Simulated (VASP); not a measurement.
```xyz
2
Lattice="0.0000 2.3495 2.3495 2.3495 0.0000 2.3495 2.3495 2.3495 0.0000" Properties=species:S:1:pos:R:3 pbc="T T T"
Lu     0.0000     0.0000     0.0000
N      2.3495     2.3495     2.3495
```

All values below come from PBEsol GGA, VASP's PBE PAW potentials (set 64) (plane waves; VASP 6.6.1). Settings: 520 eV cut-off, 10×10×10 Γ-centred mesh, Gaussian smearing of 0.010 eV, potentials Lu_3 N.

The dielectric response may not be converged in the k-mesh; for small gaps it tends to come out too large.

Problem. The job: LuN (space group Fm-3m), 2 atoms, PBEsol, DFPT for ε and Born charges (no phonon modes), 520 eV, 10×10×10 Γ-centred mesh. Roughly how much core time does it take on a busy server core?

Solution. About 10 core-minutes (one run on a shared machine, a rough figure). It had 47 irreducible k-points, 11 bands, up to 725 plane waves and 144 electronic steps.

The structure comes from a computed database's LuN entry (Fm-3m); how it stands against other phases isn't given here. It was relaxed first.
